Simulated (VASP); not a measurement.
AsP, 2 atoms in the cell. The cell holds a slab with vacuum, 2 atoms: a = 3.169 Å, b = 3.169 Å, c = 28.000 Å, α = 90.00°, β = 90.00°, γ = 120.00°. The cell was built by a generator and needn't be a form met in nature.

```yaml
Program: VASP 6.6.1
Task: single point
Functional: PBE
Dispersion: D3(BJ)
Potentials_or_basis: VASP PAW PBE potentials, release 64 (P, As)
Cutoff: 520 eV
k_mesh: 9 × 9 × 1
Occupations: gaussian, width 0.02 eV
Spin: no spin polarisation
Dipole_correction: yes
Further_INCAR_settings: ALGO = Normal; EDIFF = 1e-06; NBANDS = 12
```

Potentials or basis: VASP PAW PBE potentials, release 64 (P, As).

Command:

```sh
$ cat potpaw_PBE.64/P/POTCAR potpaw_PBE.64/As/POTCAR > POTCAR
$ mpirun -np 1 vasp_std > vasp.out
```

Hardware: 1 thread of Intel(R) Xeon(R) 6975P-C (Granite Rapids), on a shared host.

Task: Estimate the wall time of this run.

Result: Run time: 43 s on 1 thread of Intel(R) Xeon(R) 6975P-C (Granite Rapids), with other jobs on the host, peak memory 0.34 GiB. Counts: scf iterations 22, k points 12.
